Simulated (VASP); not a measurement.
# LaPb3 (Pm-3m) in VASP: single point with PBEsol

Aim: the single point of LaPb3 with PBEsol.

All numbers are computed with VASP 6.6.1; they aren't measurements. Logs are shortened: lines on timing, memory, paths and dates and some standing lists are left out, and cuts for length are marked.

## 1. The cell of the first run

It takes space group Pm-3m (No. 221, cubic). Conventional cell: a = 4.882 Å, b = 4.882 Å, c = 4.882 Å, α = 90.00°, β = 90.00°, γ = 90.00°. Within 4.5 Å of La (site symmetry m-3m) lie 12 Pb at 3.45 Å. Pb (site symmetry 4/mmm) has 4 La at 3.45 Å and 8 Pb at 3.45 Å within 4.5 Å.

## 2. Single point, PBEsol

INCAR reads:

```
SYSTEM = LaPb3
  PREC = Accurate
  ENCUT = 500
  EDIFF = 1E-6
  ISMEAR = 0
  SIGMA = 0.1
  LREAL = .FALSE.
  LASPH = .TRUE.
  NELM = 200
  ALGO = Normal
  ISIF = 2
  LWAVE = .FALSE.
  LCHARG = .FALSE.
  GGA = PS
  NBANDS = 34
  GGA_COMPAT = .FALSE.
  LMAXMIX = 6
```

KPOINTS reads:

```
regular mesh
0
G
  10 10 10
  0 0 0
```

POSCAR reads:

```
LaPb3
1.0
    4.8815993682      0.0000000000      0.0000000000
    0.0000000000      4.8815993682      0.0000000000
    0.0000000000      0.0000000000      4.8815993682
La Pb
1 3
Direct
    0.0000000000      0.0000000000      0.0000000000
    0.0000000000      0.5000000000      0.5000000000
    0.5000000000      0.5000000000      0.0000000000
    0.5000000000      0.0000000000      0.5000000000
```

Potentials or basis: VASP PAW PBE potentials, release 64 (La, Pb_d).

Run with:

```bash
$ cat potpaw_PBE.64/La/POTCAR potpaw_PBE.64/Pb_d/POTCAR > POTCAR
$ mpirun -np 1 vasp_std > vasp.out
```

OUTCAR:

```text
SYSTEM = LaPb3
   PREC = Accurate
   ENCUT = 500
   EDIFF = 1E-6
   ISMEAR = 0
   LREAL = .FALSE.
   LASPH = .TRUE.
   NELM = 200
   ISIF = 2
   GGA = PS

 ion  position               nearest neighbor table
   1  0.000  0.000  0.000-   2 3.45   3 3.45   4 3.45   2 3.45   4 3.45   2 3.45   3 3.45   2 3.45
                             3 3.45   4 3.45   4 3.45   3 3.45
   2  0.000  0.500  0.500-   1 3.45   3 3.45   4 3.45   1 3.45   3 3.45   1 3.45   4 3.45   1 3.45
                             3 3.45   4 3.45   3 3.45   4 3.45
   3  0.500  0.500  0.000-   1 3.45   2 3.45   4 3.45   2 3.45   4 3.45   1 3.45   4 3.45   4 3.45
                             1 3.45   2 3.45   2 3.45   1 3.45
   4  0.500  0.000  0.500-   1 3.45   2 3.45   3 3.45   1 3.45   3 3.45   2 3.45   3 3.45   3 3.45
                             1 3.45   2 3.45   1 3.45   2 3.45

  LATTYP: Found a simple cubic cell.
 ALAT       =     4.8815993682

  Lattice vectors:

 A1 = (   4.8815993682,   0.0000000000,   0.0000000000)
 A2 = (   0.0000000000,   4.8815993682,   0.0000000000)
 A3 = (   0.0000000000,   0.0000000000,   4.8815993682)

Analysis of symmetry for initial positions (statically):
=====================================================================
 Subroutine PRICEL returns:
 Original cell was already a primitive cell.

 Routine SETGRP: Setting up the symmetry group for a
 simple cubic supercell.

 Subroutine GETGRP returns: Found 48 space group operations
 (whereof 48 operations were pure point group operations)
 out of a pool of 48 trial point group operations.

The static configuration has the point symmetry O_h .

Analysis of symmetry for dynamics (positions and initial velocities):
=====================================================================
 Subroutine PRICEL returns:
 Original cell was already a primitive cell.

 Routine SETGRP: Setting up the symmetry group for a
 simple cubic supercell.

 Subroutine GETGRP returns: Found 48 space group operations
 (whereof 48 operations were pure point group operations)
 out of a pool of 48 trial point group operations.

The dynamic configuration has the point symmetry O_h .

 Subroutine INISYM returns: Found 48 space group operations
 (whereof 48 operations are pure point group operations),
 and found     1 'primitive' translations

----------------------------------------------------------------------------------------

                                     Primitive cell

[... 94 lines left out ...]
   EDIFF  = 0.1E-05   stopping-criterion for ELM
   LREAL  =      F    real-space projection
   EDIFFG = 0.1E-04   stopping-criterion for IOM
   NSW    =      0    number of steps for IOM
   IBRION =     -1    ionic relax: 0-MD 1-quasi-New 2-CG
   NFREE  =      0    steps in history (QN), initial steepest desc. (CG)
   ISIF   =      2    stress and relaxation
   ISYM   =      2    0-nonsym 1-usesym 2-fastsym
   POTIM  = 0.5000    time-step for ionic-motion
   TEBEG  =    0.0;   TEEND  =   0.0 temperature during run
   PSTRESS=    0.0 pullay stress
   NELECT =      53.0000    total number of electrons
   NUPDOWN=      -1.0000    fix difference up-down
   EMIN   =  10.00;   EMAX   =-10.00  energy-range for DOS
   EFERMI =   0.00;   METHOD = LEGACY
   ISMEAR =     0;   SIGMA  =   0.10  broadening in eV -4-tet -1-fermi 0-gaus
   EFERMI_NEDOS =   21; number of points for ismear=-14 and -15
   IALGO  =     38    algorithm
   IMIX   =      4    mixing-type and parameters
     AMIX     =   0.40;   BMIX     =  1.00
     AMIX_MAG =   1.60;   BMIX_MAG =  1.00
  volume/ion in A,a.u.               =      29.08       196.26
  Fermi-wavevector in a.u.,A,eV,Ry     =   1.259712  2.380511 21.590741  1.586875
  Thomas-Fermi vector in A             =   2.393258
   LORBIT       =      0    0 simple, 1 ext, 2 COOP (PROOUT), +10 PAW based schemes
   GGA     = PS    functional components
   LHFCALC =     F    Hartree Fock is set to
   AEXX    =    0.0000 exact exchange contribution
   IVDW    =     0    specifies the selected vdW correction
   LEPSILON=     F    determine dielectric tensor
   LRPA    =     F    only Hartree local field effects (RPA)
 non-spin polarized calculation
 Gauss-broadening in eV      SIGMA  =   0.10
  energy-cutoff  :      500.00
  volume of cell :      116.33
 maximum number of plane-waves:      3016
 NGX is ok and might be reduce to    36
   NGX = 17   NGY = 17   NGZ = 17

 number of electron      53.0000011 magnetization

 Free energy of the ion-electron system (eV)
  ---------------------------------------------------
  ext. energy  EPLUGINS =         0.00000000
  ---------------------------------------------------
  free energy    TOTEN  =       -19.26972802 eV

  energy without entropy =      -19.26008770  energy(sigma->0) =      -19.26490786

 E-fermi :   8.4073     XC(G=0): -10.5962

 val. band max:        8.3313992356   @ k =   0.5000   0.3000   0.1000
 cond. band min:       8.4266948146   @ k =   0.2000   0.1000   0.0000
 fundamental gap:      0.0952955790
 Fermi energy:         8.4072720289

 k-point     1 :       0.0000    0.0000    0.0000
  band No.  band energies     occupation
      1     -24.6123      2.00000
      2      -8.6611      2.00000
      3      -8.6611      2.00000
      4      -8.6611      2.00000
      5      -8.6450      2.00000
      6      -8.4938      2.00000
[... 877 lines left out ...]
     33      10.2650      0.00000
     34      10.3516      0.00000

 [... further k-points ...]

------------------------ aborting loop because EDIFF is reached ----------------------------------------

  FORCE on cell =-STRESS in cart. coord.  units (eV):
  Direction    XX          YY          ZZ          XY          YZ          ZX
  --------------------------------------------------------------------------------------
  -------------------------------------------------------------------------------------
  Total       -0.0561520     -0.0561520     -0.0561520     -0.0000000      0.0000000     -0.0000000
  in kB       -0.7733735     -0.7733735     -0.7733735     -0.0000000      0.0000000     -0.0000000
  external PRESSURE =      -0.7733735 kB  Pullay stress =       0.0000000 kB

 VOLUME and BASIS-vectors are now :
 -----------------------------------------------------------------------------
  energy-cutoff  :      500.00
  volume of cell :      116.33
      direct lattice vectors                 reciprocal lattice vectors
     4.881599368  0.000000000  0.000000000     0.204850895  0.000000000  0.000000000
     0.000000000  4.881599368  0.000000000     0.000000000  0.204850895  0.000000000
     0.000000000  0.000000000  4.881599368     0.000000000  0.000000000  0.204850895

 POSITION                                       TOTAL-FORCE (eV/Angst)
 -----------------------------------------------------------------------------------
      0.00000      0.00000      0.00000         0.000000      0.000000      0.000000
      0.00000      2.44080      2.44080         0.000000      0.000000      0.000000
      2.44080      2.44080      0.00000         0.000000      0.000000      0.000000
      2.44080      0.00000      2.44080         0.000000      0.000000      0.000000
 -----------------------------------------------------------------------------------
    total drift:                                0.000000      0.000000      0.000000

  FREE ENERGIE OF THE ION-ELECTRON SYSTEM (eV)
  ---------------------------------------------------
  free  energy   TOTEN  =       -19.2697280206 eV

  energy  without entropy=      -19.2600877021  energy(sigma->0) =      -19.26490786
```

Wall time 2 min (1 thread of Intel Xeon (Emerald Rapids), shared host); peak memory 0.35 GiB.

Results:

| Quantity | Value |
| --- | --- |
| Free energy | -19.2697 eV |
| Pressure | -0.1 GPa |
| Band gap on the k mesh | zero (an odd number of electrons rules out a gap without spin polarisation) |

Levels at points of the mesh, in eV from the Fermi level:
```tsv
k point	band 23	band 24	band 25	band 26	band 27	band 28	band 29	band 30
(0.00, 0.00, 0.00)	-2.48	-2.48	-2.48	0.77	0.77	0.77	1.48	1.49
(0.50, 0.00, 0.00)	-2.51	-2.51	-1.85	-0.27	0.05	0.05	0.79	1.69
(0.50, 0.50, 0.00)	-4.07	-1.42	-1.42	-1.13	0.15	0.30	0.30	1.74
(0.50, 0.50, 0.50)	-4.51	-2.68	-2.68	-2.68	1.65	1.65	1.65	1.76
```

Caveat: the PAW data sets were made with another functional, which shifts forces and pressure a little; spin-orbit coupling is left out, which moves the levels of the heavy elements.

The gap in the log of VASP goes by the Fermi energy; the results here count the filled bands.